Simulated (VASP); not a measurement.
# AgF (zincblende), LDA single-point calculation: the unnamed code's output and VASP's

```xyz
2
Lattice="0.0000 2.6742 2.6742 2.6742 0.0000 2.6742 2.6742 2.6742 0.0000" Properties=species:S:1:pos:R:3 pbc="T T T"
Ag    0.0000    0.0000    0.0000
F     1.3371    1.3371    1.3371
```

The unnamed code printed

```
SCF 1 converged in 7 iterations: F = -8250.346435 eV  dr2 = 1.60e-9
  greatest PAW one-centre occupation: 1.002 electrons in one spin orbital (limit 2), on the Ag atom at site 0 (counted from 0), in its partial waves of l = 0
NSCF: frozen V_eff on 6 k-points
SCF converged after 7 iterations
Free energy (F): -8250.346435 eV
Harris-Foulkes:  -8250.346435 eV  (|F-HF|=1.21e-9)
Internal energy: -8250.346103 eV  (E = F + TS)
E sigma→0 (E₀):  -8250.346269 eV
Entropy (-TS):   -0.000333 eV (-0.166 meV/atom)
Fermi energy:    5.510151 eV
--- Per-component energies (eV) ---
  E_band       = -427.558400
  E_kinetic    = 731.523724
  E_local      = -3715.881745  (includes V_loc(G=0)·N_el)
  E_nonlocal   = 167.144062
  E_hartree    = 1602.948864
  E_xc         = -257.918427
  E_vxc        = -330.667701  (∫ρ·V_xc dr)
  E_paw        = -3961.316582  (= ΣΔE_a)
  E_vpaw       = -485.574720  (= ΣTr[D̂ρ^β])
  E_aug_tail   = 0.002345  (compensation charges beyond the density's cutoff)
  E_ewald      = -2817.686403
  E_core_change = 0.838059  (= ΣΔE_core)
  E_smearing   = -0.000333  (= −TS)
  E_closure    = -0.000000  (closes the sum)
  Σ components = -8250.346435   (vs F -8250.346435, Δ=0.00e0)
--- Forces (eV/Å), atoms counted from 1 ---
  atom   1  Ag    -0.00000000     0.00000000     0.00000000
  atom   2  F      0.00000000    -0.00000000    -0.00000000
  max |Σ_I F_I| component: 1.11e-16 eV/Å
--- Stress (GPa, compression-positive) ---
       -4.274207       0.000000       0.000000
        0.000000      -4.274207       0.000000
       -0.000000       0.000000      -4.274207
  P = ⅓ Tr σ = -4.2742 GPa (-42.742 kbar)
--- Band table (eV; the first three rows and the last of 29) ---
  k-point 0: bands = ["-83.2541", "-46.8583", "-46.8583", "-46.8583", "-16.1505", "1.0469", "1.0469", "1.0469", "4.0980", "4.0980", "5.2963", "5.4699", "5.4699", "5.4699", "18.2473", "18.2473", "18.2473"]
  k-point 1: bands = ["-83.2541", "-46.8591", "-46.8584", "-46.8584", "-16.1404", "0.9930", "1.0771", "1.0771", "4.0869", "4.0869", "5.1562", "5.4393", "5.4393", "5.8626", "16.7828", "18.2530", "18.2530"]
  k-point 2: bands = ["-83.2540", "-46.8611", "-46.8587", "-46.8587", "-16.1162", "0.9357", "1.1468", "1.1468", "4.0890", "4.0890", "4.7457", "5.3397", "5.3397", "6.9466", "14.4325", "18.1813", "18.1813"]
  k-point 28: bands = ["-83.2539", "-46.8626", "-46.8617", "-46.8605", "-16.0608", "1.0550", "1.2544", "1.5226", "4.0058", "4.0690", "4.3196", "4.3913", "5.0250", "11.8104", "12.2262", "14.1223", "14.2811"]
```

Datasets and cutoffs are each program's own. VASP's cell holds 18 valence electrons and the unnamed code's 26. LDA means the Perdew–Zunger form with relativistic exchange in VASP and the Perdew–Wang form in the unnamed code. The unnamed code's stress includes a Pulay correction; VASP's doesn't.

**Question.** What does VASP give for the same cell and level of theory?

**Answer.** gap between bands v and c 0.00 eV; least direct gap 0.00 eV; pressure -4.4 GPa.

From OUTCAR

```
k-points           NKPTS =     29   k-points in BZ     NKDIM =     29   number of bands    NBANDS=     16

   NELECT =      18.0000    total number of electrons

   dimension x,y,z NGX =    28 NGY =   28 NGZ =   28
   dimension x,y,z NGXF=    56 NGYF=   56 NGZF=   56

  energy-cutoff  :      520.00
  volume of cell :       38.25
      direct lattice vectors                 reciprocal lattice vectors
     0.000000000  2.674181479  2.674181479    -0.186973100  0.186973100  0.186973100
     2.674181479  0.000000000  2.674181479     0.186973100 -0.186973100  0.186973100
     2.674181479  2.674181479  0.000000000     0.186973100  0.186973100 -0.186973100

 k-points in reciprocal lattice and weights: KPOINTS created by Atomic Simulation Env
   0.00000000  0.00000000  0.00000000       0.002
   0.12500000  0.00000000  0.00000000       0.016
   0.25000000  0.00000000  0.00000000       0.016
   0.37500000  0.00000000  0.00000000       0.016
   0.50000000  0.00000000  0.00000000       0.008
   0.12500000  0.12500000  0.00000000       0.012
   0.25000000  0.12500000  0.00000000       0.047
   0.37500000  0.12500000  0.00000000       0.047
   ...

 E-fermi :   0.9224

 k-point     1 :       0.0000    0.0000    0.0000
  band No.  band energies     occupation
      1     -20.7059      2.00000
      2      -3.5397      2.00000
      3      -3.5397      2.00000
      4      -3.5397      2.00000
      5      -0.4989      2.00000
      6      -0.4989      2.00000
      7       0.7121      1.99995
      8       0.8823      1.76244
      9       0.8823      1.76244
     10       0.8823      1.76244
     11      13.6461      0.00000
     12      13.6461      0.00000
     13      13.6461      0.00000
     14      17.9100      0.00000
     15      18.4689      0.00000
     16      18.4689      0.00000

 k-point     2 :       0.1250    0.0000    0.0000
  band No.  band energies     occupation
      1     -20.6969      2.00000
      2      -3.5926      2.00000
      3      -3.5092      2.00000
      4      -3.5092      2.00000
      5      -0.5099      2.00000
      6      -0.5099      2.00000
      7       0.5676      2.00000
      8       0.8514      1.94399
      9       0.8514      1.94399
     10       1.2789      0.00000
     11      12.1901      0.00000
     12      13.6524      0.00000
     13      13.6524      0.00000
     14      17.0459      0.00000
     15      18.1968      0.00000
     16      18.1968      0.00000

 k-point     3 :       0.2500    0.0000    0.0000
  band No.  band energies     occupation
      1     -20.6735      2.00000
      2      -3.6485      2.00000
      3      -3.4388      2.00000
      4      -3.4388      2.00000
      5      -0.5078      2.00000
      6      -0.5078      2.00000
      7       0.1541      2.00000
      8       0.7513      1.99961
      9       0.7513      1.99961
     10       2.3639      0.00000
     11       9.8450      0.00000
     12      13.5821      0.00000
     13      13.5821      0.00000
     14      16.1518      0.00000
     15      17.9067      0.00000
     16      17.9067      0.00000

 k-point     4 :       0.3750    0.0000    0.0000
  band No.  band energies     occupation
      1     -20.6503      2.00000
      2      -3.6124      2.00000
      3      -3.3745      2.00000
      4      -3.3745      2.00000
      5      -0.4515      2.00000
      6      -0.4515      2.00000
      7      -0.3057      2.00000
      8       0.6026      2.00000
      9       0.6026      2.00000
     10       3.8452      0.00000
     11       7.6903      0.00000
     12      13.4050      0.00000
     13      13.4050      0.00000
     14      15.5982      0.00000
     15      17.9600      0.00000
     16      17.9600      0.00000

 k-point     5 :       0.5000    0.0000    0.0000
  band No.  band energies     occupation
      1     -20.6411      2.00000
      2      -3.5685      2.00000
      3      -3.3500      2.00000
      4      -3.3500      2.00000
      5      -0.5153      2.00000
      6      -0.4038      2.00000
      7      -0.4038      2.00000
      8       0.5185      2.00000
      9       0.5185      2.00000
     10       5.1608      0.00000
     11       6.1812      0.00000
     12      13.3085      0.00000
     13      13.3085      0.00000
     14      15.4018      0.00000
     15      18.0552      0.00000
     16      18.0552      0.00000

 k-point     6 :       0.1250    0.1250    0.0000
  band No.  band energies     occupation
      1     -20.6936      2.00000
      2      -3.6345      2.00000
      3      -3.4843      2.00000
      4      -3.4843      2.00000
      5      -0.5674      2.00000
      6      -0.4687      2.00000
      7       0.6263      2.00000
      8       0.7976      1.99609
      9       0.7976      1.99609
     10       1.3898      0.00000
     11      12.6672      0.00000
     12      13.1605      0.00000
     13      13.1605      0.00000
     14      15.7893      0.00000
     15      19.5128      0.00000
     16      19.5128      0.00000

 ...

  Total       -1.0461812     -1.0461812     -1.0461812      0.0000000      0.0000000      0.0000000
  in kB      -43.8242899    -43.8242899    -43.8242899      0.0000000      0.0000000      0.0000000
  external PRESSURE =     -43.8242899 kB  Pullay stress =       0.0000000 kB

 POSITION                                       TOTAL-FORCE (eV/Angst)
 -----------------------------------------------------------------------------------
      0.00000      0.00000      0.00000        -0.000000     -0.000000     -0.000000
      1.33709      1.33709      1.33709         0.000000      0.000000      0.000000
 -----------------------------------------------------------------------------------
    total drift:                                0.000000      0.000000      0.000000

  FREE ENERGIE OF THE ION-ELECTRON SYSTEM (eV)
  ---------------------------------------------------
  free  energy   TOTEN  =        -7.4045032359 eV

  energy  without entropy=       -7.4041712579  energy(sigma->0) =       -7.40433725
```

Cost: the LDA single point behind this (2 atoms in its input) took 7.1 s of wall time on one MPI rank of Intel Xeon 6975P-C. Launch command: `mpirun -np 1 vasp_std`. The host was shared, so the time is rough.
